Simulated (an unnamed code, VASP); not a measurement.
## MgH2: VASP beside the unnamed code

One calculation is typed for both programs; each brings its own data sets. How far apart do they land? The cell is generated by rule, not measured, and may not be a known phase. The cell is taken from a series of runs on this material, whose earlier steps may have relaxed, scaled, displaced or heated it; both programs get it as it stands.

Program: the unnamed code. Level of theory: plane waves, with VASP 6.6.1 beside it; LDA. Results are calculated unless marked as measured.

The structure was built from a prototype and need not be the compound's stable phase.

## 1. Starting point

The structure is trigonal, space group P-3m1 (No. 164). The conventional cell has a = 2.967 Å, b = 2.967 Å, c = 4.185 Å, α = 90.00°, β = 90.00°, γ = 120.00°. Nearest to Mg lie 6 H at 1.95 Å. H has 3 Mg at 1.95 Å nearest. Farther neighbours are not listed.

Coordinates:

```cif
data_structure
_symmetry_space_group_name_H-M 'P 1'
_symmetry_Int_Tables_number 1
_cell_length_a 2.9672
_cell_length_b 2.9672
_cell_length_c 4.1852
_cell_angle_alpha 90.000
_cell_angle_beta 90.000
_cell_angle_gamma 120.000
_cell_volume 31.91
loop_
_atom_site_label
_atom_site_type_symbol
_atom_site_fract_x
_atom_site_fract_y
_atom_site_fract_z
_atom_site_occupancy
Mg1 Mg 0.00000 0.00000 0.00000 1
H2 H 0.33333 0.66667 0.22335 1
H3 H 0.66667 0.33333 0.77665 1
```

## 2. VASP: zone-centre phonons, LDA, pair 1

Second derivatives magnify differences that forces hide, and they need a tight electronic threshold.

Lines of VASP's logs that name or quote its potential files are left out.

INCAR reads:

```
SYSTEM = MgH2
PREC = Accurate
ENCUT = 600
EDIFF = 1E-08
NELM = 120
ISMEAR = 0
SIGMA = 0.01
LREAL = .FALSE.
ALGO = Normal
GGA = PW92
NBANDS = 8
LORBIT = 11
LWAVE = .FALSE.
LCHARG = .FALSE.
ISIF = 2
IBRION = 8
LEPSILON = .TRUE.
LASPH = .TRUE.
GGA_COMPAT = .FALSE.
EFERMI = MIDGAP
KPAR = 2
```

POSCAR reads:

```
MgH2
1.0
    2.9672161251      0.0000000000      0.0000000000
   -1.4836080626      2.5696845428      0.0000000000
    0.0000000000      0.0000000000      4.1852422122
Mg H
1 2
Direct
    0.0000000000      0.0000000000      0.0000000000
    0.3333333333      0.6666666667      0.2233549513
    0.6666666667      0.3333333333      0.7766450487
```

KPOINTS reads:

```
Automatic mesh
0
Gamma
9 9 8
0 0 0
```

The projector-augmented-wave data sets are Mg and H (LDA family, release 64).

Run with:

```bash
$ mpirun -np 2 vasp_std
```

Numbers of over 12 decimals in the logs are rounded to 6 here.

Output:

```text
[banner, memory and clock lines left out]
running    2 mpi-ranks, on    1 nodes
 distrk:  each k-point on    1 cores,    2 groups
 distr:  one band on    1 cores,    1 groups

 POSCAR found type information on POSCAR MgH
 POSCAR found :  2 types and       3 ions
|                                                                             |
|               ----> ADVICE to this user running VASP <----                  |
|                                                                             |
|     You enforced a specific xc type in the INCAR file but a different       |
|     [... a line on the potential file left out ...]
|     I HOPE YOU KNOW WHAT YOU ARE DOING!                                     |
|                                                                             |

 LDA part: xc-table for (Slater(with rela. corr.)+PW92), standard interpolation
 POSCAR, INCAR and KPOINTS ok, starting setup
 FFT: planning ... GRIDC
 FFT: planning ... GRID_SOFT
 FFT: planning ... GRID
 WAVECAR not read
 entering main loop
       N       E                     dE             d eps       ncg     rms          rms(c)
DAV:   1    -0.345805356453E+01   -0.34581E+01   -0.18124E+03  1336   0.412E+02
DAV:   2    -0.977762682725E+01   -0.63196E+01   -0.63196E+01  1720   0.410E+01
DAV:   3    -0.992209248488E+01   -0.14447E+00   -0.14447E+00  1688   0.733E+00
DAV:   4    -0.992229909234E+01   -0.20661E-03   -0.20661E-03  1960   0.260E-01
DAV:   5    -0.992229951853E+01   -0.42619E-06   -0.42619E-06  1760   0.807E-03    0.451E+00
DAV:   6    -0.940720622532E+01    0.51509E+00   -0.42144E-01  1416   0.253E+00    0.229E+00
DAV:   7    -0.921652059947E+01    0.19069E+00   -0.56148E-01  1488   0.313E+00    0.339E-01
DAV:   8    -0.921743535881E+01   -0.91476E-03   -0.81994E-03  1512   0.508E-01    0.846E-02
DAV:   9    -0.921722863034E+01    0.20673E-03   -0.94416E-04  1776   0.128E-01    0.233E-02
DAV:  10    -0.921721892021E+01    0.97101E-05   -0.63409E-05  1432   0.354E-02    0.563E-03
DAV:  11    -0.921721930925E+01   -0.38904E-06   -0.16799E-06  1728   0.683E-03    0.148E-03
DAV:  12    -0.921721931212E+01   -0.28652E-08   -0.11221E-07  1752   0.143E-03    0.396E-04
DAV:  13    -0.921721931067E+01    0.14495E-08   -0.10948E-08  1200   0.504E-04
   1 F= -.92172193E+01 E0= -.92172193E+01  d E =0.000000E+00
 Linear response reoptimize wavefunctions to high precision
DAV:   1    -0.921721931067E+01   -0.27640E-11   -0.27708E-10  1608   0.106E-04
 Linear response G [H, r] |phi>, progress :
  Direction:   1
       N       E                     dE             d eps       ncg     rms
RMM:   1    -0.151420245784E+02   -0.15142E+02   -0.39339E+00  3036   0.164E+01
RMM:   2    -0.145074167620E+02    0.63461E+00   -0.25659E-01  2120   0.266E+00
RMM:   3    -0.145087072219E+02   -0.12905E-02   -0.92376E-04  2173   0.162E-01
RMM:   4    -0.145087118329E+02   -0.46110E-05   -0.63952E-06  2284   0.140E-02
RMM:   5    -0.145087118798E+02   -0.46947E-07   -0.59460E-08  2268   0.151E-03
RMM:   6    -0.145087118807E+02   -0.90841E-09    0.35436E-09  2237   0.189E-04
 Linear response G [H, r] |phi>, progress :
  Direction:   2
       N       E                     dE             d eps       ncg     rms
RMM:   1    -0.153804015906E+02   -0.15380E+02   -0.85352E+00  2963   0.169E+01
RMM:   2    -0.153515377617E+02    0.28864E-01   -0.22903E-01  2123   0.265E+00
RMM:   3    -0.153529826971E+02   -0.14449E-02   -0.82958E-04  2186   0.163E-01
RMM:   4    -0.153529870978E+02   -0.44006E-05   -0.67899E-06  2268   0.143E-02
RMM:   5    -0.153529871425E+02   -0.44721E-07   -0.75910E-08  2277   0.155E-03
RMM:   6    -0.153529871432E+02   -0.72930E-09   -0.37070E-09  2268   0.193E-04
 Linear response G [H, r] |phi>, progress :
  Direction:   3
       N       E                     dE             d eps       ncg     rms
RMM:   1    -0.150148150646E+02   -0.15015E+02    0.34273E+01  2868   0.235E+01
RMM:   2    -0.149053882823E+02    0.10943E+00   -0.36832E-01  2080   0.366E+00
RMM:   3    -0.149099117898E+02   -0.45235E-02   -0.35126E-03  2144   0.312E-01
RMM:   4    -0.149099668116E+02   -0.55022E-04   -0.60035E-05  2218   0.294E-02
RMM:   5    -0.149099671260E+02   -0.31438E-06   -0.50200E-07  2230   0.315E-03
RMM:   6    -0.149099671310E+02   -0.49852E-08   -0.13969E-08  2215   0.397E-04
 Linear response to external field (no local field effect), progress :
  Direction:   1
       N       E                     dE             d eps       ncg     rms          rms(c)
RMM:   1    -0.291297700051E+00   -0.29130E+00   -0.53544E-01  2983   0.171E+00
RMM:   2    -0.293005966720E+00   -0.17083E-02   -0.11050E-03  2098   0.190E-01
RMM:   3    -0.293011550881E+00   -0.55842E-05   -0.46302E-06  2107   0.133E-02
RMM:   4    -0.293011575655E+00   -0.24773E-07   -0.38193E-08  2138   0.113E-03
RMM:   5    -0.293011575852E+00   -0.19671E-09   -0.55714E-10  2000   0.131E-04
 change of polarisation eV/A/(eV/A) component  1 :     0.586     0.231    -0.107
 dielectric tensor                  component  1 :     4.323     1.312    -0.609
 Linear response to external field (no local field effect), progress :
  Direction:   2
       N       E                     dE             d eps       ncg     rms          rms(c)
RMM:   1    -0.292935296579E+00   -0.29294E+00   -0.49597E-01  3043   0.187E+00
[...]
RMM:   7    -0.306867302442E+00   -0.11438E-05   -0.13331E-08  5140   0.691E-04    0.626E-05
RMM:   8    -0.306872861668E+00   -0.55592E-05   -0.29359E-11  4626   0.787E-05    0.189E-05
RMM:   9    -0.306872575860E+00    0.28581E-06    0.12130E-11  3088   0.242E-05    0.198E-06
 change of polarisation eV/A/(eV/A) component  2 :     0.082     0.555     0.000
 dielectric tensor                  component  2 :     0.464     4.148     0.000
 Linear response to external field, progress :
  Direction:   3
       N       E                     dE             d eps       ncg     rms          rms(c)
RMM:   1    -0.238180886757E+00   -0.23818E+00   -0.36053E-01  2924   0.169E+00
RMM:   2    -0.239652272453E+00   -0.14714E-02   -0.92911E-04  2093   0.198E-01    0.671E-01
RMM:   3    -0.225873088696E+00    0.13779E-01   -0.34051E-03  2038   0.274E-01    0.360E-01
RMM:   4    -0.233330131285E+00   -0.74570E-02   -0.40591E-03  2038   0.308E-01    0.875E-02
RMM:   5    -0.236935521024E+00   -0.36054E-02   -0.20991E-04  2103   0.699E-02    0.106E-02
RMM:   6    -0.237036207857E+00   -0.10069E-03    0.20857E-07  2149   0.683E-03    0.390E-03
RMM:   7    -0.237089668336E+00   -0.53460E-04    0.28022E-07  2153   0.311E-03    0.374E-04
RMM:   8    -0.237089633084E+00    0.35252E-07   -0.47032E-08  2213   0.314E-04    0.829E-05
RMM:   9    -0.237090230324E+00   -0.59724E-06   -0.96387E-09  1811   0.500E-05    0.103E-05
RMM:  10    -0.237090173398E+00    0.56925E-07    0.27921E-09   982   0.213E-05    0.163E-06
 change of polarisation eV/A/(eV/A) component  3 :    -0.110    -0.165     0.431
 dielectric tensor                  component  3 :    -0.622    -0.936     3.445
 Linear response DOF=           4
 Linear response progress:
  Degree of freedom:   1/  4
       N       E                     dE             d eps       ncg     rms          rms(c)
RMM:   1    -0.161043266199E-02   -0.16104E-02   -0.18547E-03  6133   0.259E-01
RMM:   2    -0.161373150096E-02   -0.32988E-05   -0.33348E-05  4646   0.315E-02    0.201E-02
RMM:   3    -0.160685880689E-02    0.68727E-05   -0.96163E-07  4864   0.618E-03    0.124E-02
RMM:   4    -0.160706963633E-02   -0.21083E-06   -0.15440E-06  4757   0.769E-03    0.934E-04
RMM:   5    -0.160612076892E-02    0.94887E-06   -0.20935E-08  4939   0.866E-04    0.109E-04
RMM:   6    -0.160605047643E-02    0.70292E-07   -0.22893E-10  4977   0.813E-05    0.548E-05
RMM:   7    -0.160606877695E-02   -0.18301E-07   -0.52445E-11  5098   0.401E-05    0.331E-06
RMM:   8    -0.160606445788E-02    0.43191E-08    0.68117E-13  5157   0.351E-06    0.124E-06
 first order change of Fermi-energy   0.91574E-05
 force on displaced ion       1 direction 1 :  -5.093   0.000   0.000
 Born effective charge ion    1 direction 1 :   1.926   0.000   0.000
 Linear response progress:
  Degree of freedom:   2/  4
       N       E                     dE             d eps       ncg     rms          rms(c)
RMM:   1    -0.276101718663E-02   -0.27610E-02    0.25729E-02  3000   0.553E-01
RMM:   2    -0.278615685485E-02   -0.25140E-04    0.15024E-03  2056   0.695E-02    0.540E-02
RMM:   3    -0.283983348144E-02   -0.53677E-04    0.88415E-05  2086   0.186E-02    0.308E-02
RMM:   4    -0.279796536959E-02    0.41868E-04   -0.62269E-05  2034   0.221E-02    0.423E-03
RMM:   5    -0.278412838004E-02    0.13837E-04   -0.15397E-05  2093   0.419E-03    0.621E-04
RMM:   6    -0.278334844849E-02    0.77993E-06   -0.38695E-06  2139   0.412E-04    0.272E-04
RMM:   7    -0.278337927108E-02   -0.30823E-07   -0.75000E-07  2127   0.175E-04    0.165E-05
RMM:   8    -0.278330128199E-02    0.77989E-07   -0.13481E-07  2194   0.191E-05    0.397E-06
RMM:   9    -0.278329007653E-02    0.11205E-07   -0.27047E-08  2165   0.426E-06    0.503E-07
RMM:  10    -0.278328652398E-02    0.35525E-08   -0.13362E-12  1429   0.705E-07    0.174E-07
 first order change of Fermi-energy  -0.50903E-04
 force on displaced ion       1 direction 3 :   0.000  -0.000  -4.775
 Born effective charge ion    1 direction 3 :   0.000   0.000   1.224
 Linear response progress:
  Degree of freedom:   3/  4
       N       E                     dE             d eps       ncg     rms          rms(c)
RMM:   1    -0.165107444643E-01   -0.16511E-01   -0.78384E-03  9124   0.525E-01
RMM:   2    -0.162396937631E-01    0.27105E-03   -0.10810E-04  8236   0.631E-02    0.108E-01
RMM:   3    -0.166061563073E-01   -0.36646E-03   -0.34344E-05  8161   0.318E-02    0.617E-02
RMM:   4    -0.174995335677E-01   -0.89338E-03   -0.69188E-05  7880   0.432E-02    0.146E-03
RMM:   5    -0.175010383491E-01   -0.15048E-05   -0.71077E-07  8689   0.484E-03    0.518E-04
RMM:   6    -0.175032793946E-01   -0.22410E-05   -0.13355E-08  8928   0.511E-04    0.777E-05
RMM:   7    -0.175034590905E-01   -0.17970E-06   -0.26814E-09  9214   0.557E-05    0.246E-05
RMM:   8    -0.175035450884E-01   -0.85998E-07   -0.57523E-09  9382   0.172E-05    0.489E-06
RMM:   9    -0.175035471926E-01   -0.21042E-08   -0.23908E-10  9151   0.482E-06    0.946E-07
 first order change of Fermi-energy   0.19223E-04
 force on displaced ion       2 direction 1 :  -3.536   0.000  -0.000
 Born effective charge ion    2 direction 1 :  -0.963  -0.000   0.000
 Linear response progress:
  Degree of freedom:   4/  4
       N       E                     dE             d eps       ncg     rms          rms(c)
RMM:   1    -0.170545994744E-01   -0.17055E-01   -0.12159E-02  2318   0.555E-01
RMM:   2    -0.162882055720E-01    0.76639E-03   -0.24444E-04  2068   0.113E-01    0.928E-02
RMM:   3    -0.165684404103E-01   -0.28023E-03   -0.24648E-05  2022   0.287E-02    0.525E-02
RMM:   4    -0.172005357482E-01   -0.63210E-03   -0.45907E-05  1998   0.351E-02    0.400E-03
RMM:   5    -0.172277893755E-01   -0.27254E-04   -0.16359E-06  2168   0.414E-03    0.494E-04
RMM:   6    -0.172316266588E-01   -0.38373E-05    0.10976E-07  2200   0.339E-04    0.238E-04
RMM:   7    -0.172319511813E-01   -0.32452E-06    0.10841E-07  2240   0.165E-04    0.330E-05
RMM:   8    -0.172318931875E-01    0.57994E-07   -0.15321E-08  2263   0.282E-05    0.539E-06
RMM:   9    -0.172319154430E-01   -0.22256E-07   -0.60834E-10  2297   0.455E-06    0.231E-06
RMM:  10    -0.172319111913E-01    0.42517E-08    0.52254E-10  2004   0.303E-06    0.124E-07
 first order change of Fermi-energy  -0.19287E-01
 force on displaced ion       2 direction 3 :   0.000  -0.000  -3.203
 Born effective charge ion    2 direction 3 :   0.000  -0.000  -0.613
 Born effective charges drift removed
 Linear response finished
```

(Continued in part 2 of 3.)

[Lines on the potential files, build, host, timing and source positions are cut from VASP's logs without a mark.]

[Logs are printed without paths, hosts, clocks, repeated set-up lines and the standing remarks that a program may print on its own settings, such as how far it seeks lower states.]

[Hosts, paths, dates, database ids (printed as entryN), source tags and the programs' standing remarks are cut or masked in the printed files.]

[VASP runs that did not converge can be left out without a line of their own.]
